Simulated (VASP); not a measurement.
# GeHBrO: screened Coulomb integrals of an active space by constrained RPA

GeHBrO, molecule in box, 4 atoms in the cell.

| Functional | Screened Coulomb integral, mean over all pairs of target states (eV) | Bare Coulomb integral, mean over all pairs (eV) | Screened exchange between different states, mean (eV) | Bare exchange between different states, mean (eV) | Time (s) |
|---|---|---|---|---|---|
| LDA | 6.13 | 8.31 | 0.20 | 0.36 | 172 |
| PBE | 6.11 | 8.29 | 0.21 | 0.37 | 162 |
| r2SCAN | 6.34 | 8.37 | 0.24 | 0.42 | 242 |
| PBE0 | 6.62 | 8.32 | 0.32 | 0.52 | 217 |
| HSE06 | 6.42 | 8.33 | 0.31 | 0.52 | 237 |

Limits: the molecule sits in a small periodic box, and no larger one was tried.

## Input of the first row

INCAR.step1:
```
SYSTEM = GeHBrO
  ALGO = Normal
  EDIFF = 1E-7
  ENCUT = 420
  GGA = CA
  ISMEAR = -1
  LASPH = .TRUE.
  LCHARG = .FALSE.
  LWAVE = .TRUE.
  NELM = 150
  PREC = Accurate
  SIGMA = 0.02
```

INCAR.step2, as INCAR.step1 but for:
```
- ALGO = Normal
- NELM = 150
+ ALGO = Exact
+ LOPTICS = .TRUE.
+ NBANDS = 134
+ NELM = 1
```

INCAR.step3:
```
SYSTEM = GeHBrO
  ALGO = CRPA
  ENCUT = 420
  ENCUTGW = 90
  GGA = CA
  ISMEAR = -1
  LASPH = .TRUE.
  LCHARG = .FALSE.
  LOCALIZED_BASIS = BLOCH
  LWAVE = .FALSE.
  NBANDS = 136
  NCRPA_BANDS = 14 15
  NTARGET_STATES = 14 15
  PREC = Accurate
  PRECFOCK = Fast
  SIGMA = 0.02
```

KPOINTS:
```
k-points
0
Gamma
  1 1 1
```

POSCAR:
```
GeHBrO
1.0
    7.5700000000      0.0000000000      0.0000000000
    0.0000000000      6.7100000000      0.0000000000
    0.0000000000      0.0000000000      6.7200000000
O Ge Br H
1 1 1 1
Direct
    0.3300330200      0.5849105900      0.4365029700
    0.3578533700      0.4063860000      0.6281250000
    0.6699669800      0.3724068500      0.6138244000
    0.4371400300      0.6275931500      0.3718750000
```

Commands (each step's output is kept before the next begins):
```
cat potpaw_LDA.64/O_GW/POTCAR potpaw_LDA.64/Ge_d_GW/POTCAR potpaw_LDA.64/Br_GW/POTCAR potpaw_LDA.64/H_GW/POTCAR > POTCAR
cp INCAR.step1 INCAR
mpirun -np 4 vasp_std > vasp.out
cp INCAR.step2 INCAR
mpirun -np 4 vasp_std > vasp.out
cp INCAR.step3 INCAR
mpirun -np 4 vasp_std > vasp.out
```

Changes of the last row against the first:
```
(all steps)
- GGA = CA
+ GGA = PE
+ LHFCALC = True
+ HFSCREEN = 0.2
- cat potpaw_LDA.64/O_GW/POTCAR potpaw_LDA.64/Ge_d_GW/POTCAR potpaw_LDA.64/Br_GW/POTCAR potpaw_LDA.64/H_GW/POTCAR > POTCAR
+ cat potpaw_PBE.64/O_GW/POTCAR potpaw_PBE.64/Ge_d_GW/POTCAR potpaw_PBE.64/Br_GW/POTCAR potpaw_PBE.64/H_GW/POTCAR > POTCAR
```

VASP 6.6.1 took 172 s on 4 cores (Intel Xeon Platinum 8488C (Sapphire Rapids)), a shared host.
